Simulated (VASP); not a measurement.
## From one sheet to two: SnS monolayer

What are the lattice, gap and band positions of SnS monolayer, and what does a second sheet change?

Program: VASP 6.6.1. Level of theory: PBE with D3(BJ); plane waves and PAW (Sn, S), in the first sound run; inputs show where later runs differ. Results are calculated unless marked as measured.

## (1) The structure

The cell holds 4 atoms: 2 Sn and 2 S. Cell: a = 4.300 Å, b = 4.060 Å, c = 22.000 Å, α = 90.0°, β = 90.0°, γ = 90.0°. Vacuum lies along c.

As a file:

```cif
data_structure
_symmetry_space_group_name_H-M 'P 1'
_symmetry_Int_Tables_number 1
_cell_length_a 4.3000
_cell_length_b 4.0600
_cell_length_c 22.0000
_cell_angle_alpha 90.000
_cell_angle_beta 90.000
_cell_angle_gamma 90.000
_cell_volume 384.08
loop_
_atom_site_label
_atom_site_type_symbol
_atom_site_fract_x
_atom_site_fract_y
_atom_site_fract_z
_atom_site_occupancy
Sn1 Sn 0.12000 0.00000 0.56364 1
Sn2 Sn 0.62000 0.50000 0.43636 1
S3 S 0.50000 0.50000 0.55455 1
S4 S 0.00000 0.00000 0.44545 1
```

## (2) Relaxing the monolayer

The sheet's cell relaxes in its plane with the atoms, while the vacuum is kept.

Contents of INCAR:

```
SYSTEM = SnS
PREC = Normal
ENCUT = 350
EDIFF = 1E-06
NELM = 120
ISMEAR = 0
SIGMA = 0.03
LREAL = .FALSE.
ALGO = Normal
GGA = PE
IVDW = 12
NBANDS = 16
LORBIT = 11
LWAVE = .FALSE.
LCHARG = .FALSE.
KPAR = 4
IBRION = 2
NSW = 50
ISIF = 3
EDIFFG = -0.015
POTIM = 0.4
IDIPOL = 3
LDIPOL = .TRUE.
DIPOL = 0.5 0.5 0.5
LATTICE_CONSTRAINTS = .TRUE. .TRUE. .FALSE.
```

Contents of POSCAR:

```
SnS
1.0
    4.3000000000      0.0000000000      0.0000000000
    0.0000000000      4.0600000000      0.0000000000
    0.0000000000      0.0000000000     22.0000000000
Sn S
2 2
Direct
    0.1200000000      0.0000000000      0.5636363636
    0.6200000000      0.5000000000      0.4363636364
    0.5000000000      0.5000000000      0.5545454545
    0.0000000000      0.0000000000      0.4454545455
```

Contents of KPOINTS:

```
Automatic mesh
0
Gamma
7 8 1
0 0 0
```

Potentials, in the order of the species: Sn and S (PBE family, release 64).

The run is started by

```
mpirun -np 4 vasp_std
```

What it wrote:

```text
[banner, memory and clock lines left out]
running    4 mpi-ranks, on    1 nodes
 distrk:  each k-point on    1 cores,    4 groups
 distr:  one band on    1 cores,    1 groups

 POSCAR found type information on POSCAR SnS
 POSCAR found :  2 types and       4 ions
 LDA part: xc-table for (Slater+PW92), standard interpolation
 POSCAR, INCAR and KPOINTS ok, starting setup
 FFT: planning ... GRIDC
 FFT: planning ... GRID_SOFT
 FFT: planning ... GRID
 WAVECAR not read
 entering main loop
       N       E                     dE             d eps       ncg     rms          rms(c)
DAV:   1     0.124989422300E+03    0.12499E+03   -0.49505E+03   640   0.627E+02
DAV:   2     0.225792710384E+01   -0.12273E+03   -0.11721E+03   984   0.138E+02
DAV:   3    -0.176367998119E+02   -0.19895E+02   -0.19708E+02   872   0.643E+01
DAV:   4    -0.182766058440E+02   -0.63981E+00   -0.63682E+00   832   0.143E+01
DAV:   5    -0.182922368762E+02   -0.15631E-01   -0.15608E-01   872   0.226E+00    0.847E+00
DAV:   6    -0.174807957526E+02    0.81144E+00   -0.18087E+00   856   0.650E+00    0.567E+00
DAV:   7    -0.174529180637E+02    0.27878E-01   -0.50307E-01   896   0.333E+00    0.182E+00
DAV:   8    -0.174366820073E+02    0.16236E-01   -0.74713E-02   880   0.132E+00    0.319E-01
DAV:   9    -0.174332857171E+02    0.33963E-02   -0.11307E-02   928   0.573E-01    0.117E-01
DAV:  10    -0.174323104432E+02    0.97527E-03   -0.86727E-04   896   0.147E-01    0.662E-02
DAV:  11    -0.174312812019E+02    0.10292E-02   -0.19013E-03   904   0.175E-01    0.524E-02
DAV:  12    -0.174316136834E+02   -0.33248E-03   -0.13378E-04   768   0.629E-02    0.251E-02
DAV:  13    -0.174324724341E+02   -0.85875E-03   -0.17992E-04   752   0.635E-02    0.265E-02
DAV:  14    -0.174325995781E+02   -0.12714E-03   -0.77519E-06   904   0.152E-02    0.132E-02
DAV:  15    -0.174330421971E+02   -0.44262E-03   -0.37028E-05   848   0.253E-02    0.429E-03
DAV:  16    -0.174331481617E+02   -0.10596E-03   -0.23853E-06   840   0.710E-03    0.206E-03
DAV:  17    -0.174332467533E+02   -0.98592E-04   -0.39838E-06   752   0.710E-03    0.266E-03
DAV:  18    -0.174332584363E+02   -0.11683E-04   -0.30211E-07   728   0.251E-03    0.643E-04
DAV:  19    -0.174332650921E+02   -0.66557E-05   -0.25799E-07   608   0.199E-03    0.439E-04
DAV:  20    -0.174332675021E+02   -0.24100E-05   -0.14645E-07   656   0.134E-03    0.239E-04
DAV:  21    -0.174332683067E+02   -0.80467E-06   -0.23286E-08   680   0.506E-04
   1 F= -.18317315E+02 E0= -.18317315E+02  d E =-.183173E+02
 curvature:   0.00 expect dE= 0.000E+00 dE for cont linesearch  0.000E+00
 trial: gam= 0.00000 g(F)=  0.619E-01 g(S)=  0.799E-01 ort = 0.000E+00 (trialstep = 0.100E+01)
 search vector abs. value=  0.142E+00
 bond charge predicted
       N       E                     dE             d eps       ncg     rms          rms(c)
DAV:   1    -0.176113823335E+02   -0.17811E+00   -0.43875E+00   776   0.114E+01    0.207E+00
DAV:   2    -0.175291079342E+02    0.82274E-01   -0.40173E-01   816   0.352E+00    0.104E+00
DAV:   3    -0.175187014986E+02    0.10406E-01   -0.42526E-02   888   0.110E+00    0.597E-01
DAV:   4    -0.175149971082E+02    0.37044E-02   -0.48231E-03   736   0.391E-01    0.184E-01
DAV:   5    -0.175142798768E+02    0.71723E-03   -0.16048E-03   888   0.211E-01    0.792E-02
DAV:   6    -0.175143077498E+02   -0.27873E-04   -0.12838E-04   808   0.622E-02    0.487E-02
DAV:   7    -0.175142951434E+02    0.12606E-04   -0.56449E-05   880   0.443E-02    0.153E-02
DAV:   8    -0.175142978470E+02   -0.27036E-05   -0.84532E-06   904   0.151E-02    0.120E-02
DAV:   9    -0.175142993091E+02   -0.14620E-05   -0.45084E-07   736   0.431E-03    0.409E-03
DAV:  10    -0.175143019839E+02   -0.26748E-05   -0.79161E-07   672   0.464E-03    0.303E-03
DAV:  11    -0.175143021789E+02   -0.19503E-06   -0.10546E-07   672   0.230E-03
   2 F= -.18397885E+02 E0= -.18397885E+02  d E =-.805691E-01
[... from here on, the cycles between the ionic steps are left out ...]
   3 F= -.18399391E+02 E0= -.18399391E+02  d E =-.820755E-01
   4 F= -.18412695E+02 E0= -.18412695E+02  d E =-.133042E-01
   5 F= -.18426044E+02 E0= -.18426044E+02  d E =-.266526E-01
   6 F= -.18426084E+02 E0= -.18426084E+02  d E =-.266926E-01
   7 F= -.18429213E+02 E0= -.18429213E+02  d E =-.312918E-02
   8 F= -.18430859E+02 E0= -.18430859E+02  d E =-.477535E-02
   9 F= -.18432705E+02 E0= -.18432705E+02  d E =-.184570E-02
  10 F= -.18435290E+02 E0= -.18435290E+02  d E =-.443062E-02
  11 F= -.18435334E+02 E0= -.18435334E+02  d E =-.447463E-02
  12 F= -.18436447E+02 E0= -.18436447E+02  d E =-.111304E-02
  13 F= -.18437082E+02 E0= -.18437082E+02  d E =-.174880E-02
  14 F= -.18437105E+02 E0= -.18437105E+02  d E =-.177109E-02
  15 F= -.18437520E+02 E0= -.18437520E+02  d E =-.415574E-03
  16 F= -.18437596E+02 E0= -.18437596E+02  d E =-.490979E-03
  17 F= -.18437612E+02 E0= -.18437612E+02  d E =-.506904E-03
  18 F= -.18437759E+02 E0= -.18437759E+02  d E =-.147856E-03
  19 F= -.18437965E+02 E0= -.18437965E+02  d E =-.353027E-03
 curvature:  -5.91 expect dE=-0.566E-03 dE for cont linesearch -0.167E-05
 trial: gam= 0.73115 g(F)=  0.354E-04 g(S)=  0.603E-04 ort = 0.625E-05 (trialstep = 0.225E+01)
 search vector abs. value=  0.179E-03
 bond charge predicted
       N       E                     dE             d eps       ncg     rms          rms(c)
DAV:   1    -0.175436223944E+02    0.46513E-03   -0.26934E-02   640   0.843E-01    0.990E-02
DAV:   2    -0.175437358254E+02   -0.11343E-03   -0.15635E-03   864   0.237E-01    0.379E-02
DAV:   3    -0.175437236033E+02    0.12222E-04   -0.30104E-05   816   0.374E-02    0.280E-02
DAV:   4    -0.175437173402E+02    0.62631E-05   -0.39166E-05   824   0.347E-02    0.750E-03
DAV:   5    -0.175437177995E+02   -0.45934E-06   -0.66797E-06   696   0.156E-02
  20 F= -.18438160E+02 E0= -.18438160E+02  d E =-.195098E-03
 trial-energy change:   -0.000195  1 .order   -0.000193   -0.000225   -0.000160
 step:   7.7834(harm=  7.7834)  dis= 0.00915  next Energy=   -18.438355 (dE=-0.390E-03)
 reached required accuracy - stopping structural energy minimisation
```

Run time: 69 s. Hardware: 4 MPI ranks of AMD EPYC 9R45, shared host; peak memory 0.95 GiB; 4.6 min of CPU time.

The logs omit lines about the potential files and the build; timing stands in the text.

OUTCAR, selected parts (step 2):

```text
ion  position               nearest neighbor table
   1  0.120  0.000  0.564-   3 2.61   3 2.61   4 2.65
   2  0.620  0.500  0.436-   4 2.61   4 2.61   3 2.65
   3  0.500  0.500  0.555-   1 2.61   1 2.61   2 2.65
   4  0.000  0.000  0.445-   2 2.61   2 2.61   1 2.65

  LATTYP: Found a simple orthorhombic cell.
 ALAT       =     4.0600000000
 B/A-ratio  =     1.0591133005
 C/A-ratio  =     5.4187192118

 Subroutine GETGRP returns: Found  4 space group operations
 (whereof  2 operations were pure point group operations)

The static configuration has the point symmetry C_1h.
 The point group associated with its full space group is C_2v.

 Found     20 irreducible k-points:

   k-points           NKPTS =     20   k-points in BZ     NKDIM =     20   number of bands    NBANDS=     16

   dimension x,y,z NGX =    20 NGY =   20 NGZ =  108
   dimension x,y,z NGXF=    40 NGYF=   40 NGZF=  216

   ENCUT  =  350.0 eV  25.72 Ry    5.07 a.u.   6.56  6.19 33.56*2*pi/ulx,y,z

   NELECT =      20.0000    total number of electrons

 k-points in reciprocal lattice and weights: Automatic mesh
   0.00000000  0.00000000  0.00000000       0.018
   0.14285714  0.00000000  0.00000000       0.036
   0.28571429  0.00000000  0.00000000       0.036
   0.42857143  0.00000000  0.00000000       0.036
   0.00000000  0.12500000  0.00000000       0.036
   0.14285714  0.12500000  0.00000000       0.071
   0.28571429  0.12500000  0.00000000       0.071
   0.42857143  0.12500000  0.00000000       0.071
   0.00000000  0.25000000  0.00000000       0.036
[...]
0.28571429  0.50000000  0.00000000       0.036
   0.42857143  0.50000000  0.00000000       0.036

 Edisp (eV)   -0.89388

 dipolmoment           0.000000      0.000000      0.000000 electrons x Angstroem

 average (electrostatic) potential at core
       1 -51.3113       2 -51.3113       3 -93.3373       4 -93.3373

 E-fermi :  -2.3056

 k-point     1 :       0.0000    0.0000    0.0000
  band No.  band energies     occupation
    ...
      6      -5.4219      2.00000
      7      -5.3530      2.00000
      8      -4.0609      2.00000
      9      -3.9612      2.00000
     10      -2.4825      2.00000
     11      -0.7167      0.00000
     12       0.8864      0.00000
     13       1.2761      0.00000
     14       1.5598      0.00000
     15       2.1438      0.00000
    ...

 k-point     2 :       0.1429    0.0000    0.0000
  band No.  band energies     occupation
    ...
      6      -5.2385      2.00000
      7      -5.1618      2.00000
      8      -4.0239      2.00000
      9      -3.5225      2.00000
     10      -2.6673      2.00000
     11      -0.5165      0.00000
     12       0.7146      0.00000
     13       0.9866      0.00000
     14       1.6123      0.00000
     15       1.6810      0.00000
    ...

 k-point     3 :       0.2857    0.0000    0.0000
  band No.  band energies     occupation
    ...
      6      -4.9204      2.00000
      7      -4.6339      2.00000
      8      -3.9856      2.00000
      9      -3.0659      2.00000
     10      -2.7477      2.00000
     11      -0.3534      0.00000
     12      -0.0003      0.00000
     13       0.7880      0.00000
     14       0.9566      0.00000
     15       1.9005      0.00000
    ...

 Edisp (eV)   -0.89444

  Total       0.04727    -0.03421    -0.04002     0.00000     0.00000     0.00000
  in kB       0.19474    -0.14094    -0.16489     0.00000     0.00000     0.00000
  external pressure =       -0.04 kB  Pullay stress =        0.00 kB

  energy-cutoff  :      350.00
  volume of cell :      388.88
      direct lattice vectors                 reciprocal lattice vectors
     4.345614627  0.000000000  0.000000000     0.230117046  0.000000000  0.000000000
     0.000000000  4.067648288  0.000000000     0.000000000  0.245842297  0.000000000
     0.000000000  0.000000000 22.000000000     0.000000000  0.000000000  0.045454545

 POSITION                                       TOTAL-FORCE (eV/Angst)
 -----------------------------------------------------------------------------------
      0.46248      0.00000     12.46779        -0.001459      0.000000      0.000712
      2.63529      2.03382      9.53221        -0.001459      0.000000     -0.000712
      2.23180      2.03382     12.09678         0.001459      0.000000     -0.013248
      0.05899      0.00000      9.90322         0.001459      0.000000      0.013248
 -----------------------------------------------------------------------------------
    total drift:                                0.000934     -0.000000      0.000004

  FREE ENERGIE OF THE ION-ELECTRON SYSTEM (eV)
  ---------------------------------------------------
  free  energy   TOTEN  =       -18.4381596392 eV

  energy  without entropy=      -18.4381596392  energy(sigma->0) =      -18.43815964

 reached required accuracy - stopping structural energy minimisation

 vacuum level on the upper side and lower side of the slab         2.230         2.230

 total charge
# of ion       s       p       d       tot
------------------------------------------
    1        1.597   1.057   0.131   2.785
    2        1.597   1.057   0.131   2.785
    3        1.350   2.345   0.000   3.695
    4        1.350   2.345   0.000   3.695
--------------------------------------------------
tot          5.895   6.803   0.262  12.959

[... 3 further parts left out ...]
```

CONTCAR:

```
SnS
   1.00000000000000
     4.3456146272524023    0.0000000000000000    0.0000000000000000
     0.0000000000000000    4.0676482876014539    0.0000000000000000
     0.0000000000000000    0.0000000000000000   22.0000000000000000
  Sn              S
     2     2
Direct
     0.1064251892998970    0.0000000000000000    0.5667176398567106
     0.6064251892998972    0.5000000000000000    0.4332823601432892
     0.5135748107001002    0.5000000000000000    0.5498537266735232
     0.0135748107001005    0.0000000000000000    0.4501462733264768
```

The gap is read on the k-mesh alone, so it is an upper bound where the band edges lie off the mesh. The data set Sn keeps the semicore shell frozen, which is cheaper and a little less accurate. The run keeps the 4 symmetry operations of its start, so it cannot find a distortion of lower symmetry.

The steps of the relaxation:

```
step  energy less that of the first step (eV)  largest force (eV/Å)  pressure (GPa)  volume (Å³)
   1                                   0.0000                0.6491            0.54       384.08
   2                                  -0.0806                0.3208           -0.12       399.21
   3                                  -0.0821                0.2953           -0.24       401.64
   4                                  -0.0954                0.2220           -0.13       399.37
   5                                  -0.1087                0.1636            0.07       394.05
   6                                  -0.1088                0.1709            0.08       393.74
   7                                  -0.1119                0.1166            0.02       393.96
   8                                  -0.1135                0.0796           -0.10       394.38
   9                                  -0.1154                0.0782           -0.08       392.68
  10                                  -0.1180                0.0762           -0.05       387.60
  11                                  -0.1180                0.0760           -0.04       386.93
  12                                  -0.1191                0.0506           -0.01       386.75
  13                                  -0.1198                0.0256            0.03       386.52
  14                                  -0.1198                0.0316            0.04       386.47
  15                                  -0.1202                0.0275            0.02       387.75
  16                                  -0.1203                0.0236           -0.01       389.04
  17                                  -0.1203                0.0249            0.00       388.66
  18                                  -0.1204                0.0176            0.00       388.71
  19                                  -0.1206                0.0211           -0.01       388.87
  20                                  -0.1208                0.0133            0.00       388.88
```

```
cell as run  before  after  change
      a (Å)   4.300  4.346  +1.1 %
      b (Å)   4.060  4.068  +0.2 %
```

The atoms that moved most (Å, along periodic axes as changes of fractional coordinates times the final cell, across vacuum about the mean position):

```
atom      dx     dy      dz  length
  S3   0.059  0.000  -0.103   0.119
  S4   0.059  0.000   0.103   0.119
 Sn2  -0.059  0.000  -0.068   0.090
 Sn1  -0.059  0.000   0.068   0.090
```

The relaxed structure:

```xyz
4
Lattice="4.3456 0.0000 0.0000 0.0000 4.0676 0.0000 0.0000 0.0000 22.0000" Properties=species:S:1:pos:R:3
Sn    0.4625    0.0000   12.4678
Sn    2.6353    2.0338    9.5322
S     2.2318    2.0338   12.0968
S     0.0590    0.0000    9.9032
```

This step gave:

| Item | Value |
| --- | --- |
| electronic cycles | 149 |
| electrons | 20 |
| free energy (TOTEN) | -18.44 eV |
| Fermi energy | -2.306 eV |
| metallic | no |
| dipole moment | 0, 0, 0 e·Å |
| gap on the k-mesh | 1.680 eV |
| least direct gap on the k-mesh | 1.766 eV |

The run ended after 20 ionic steps, 0.121 eV below its first step, once forces and stress met EDIFFG = -0.015.

[end of part 1 of 6]

[Lines on the potential files, build, host, timing and source positions are cut from VASP's logs without a mark.]

[Logs are printed without paths, hosts, clocks, repeated set-up lines and the standing remarks that a program may print on its own settings, such as how far it seeks lower states.]

[Hosts, paths, dates, database ids (printed as entryN), source tags and the programs' standing remarks are cut or masked in the printed files.]

[Runs that stopped without an error message from VASP are left out.]

[In band tables of VASP the shares of atoms and orbitals are scaled to a sum of 1 inside the atoms' spheres.]
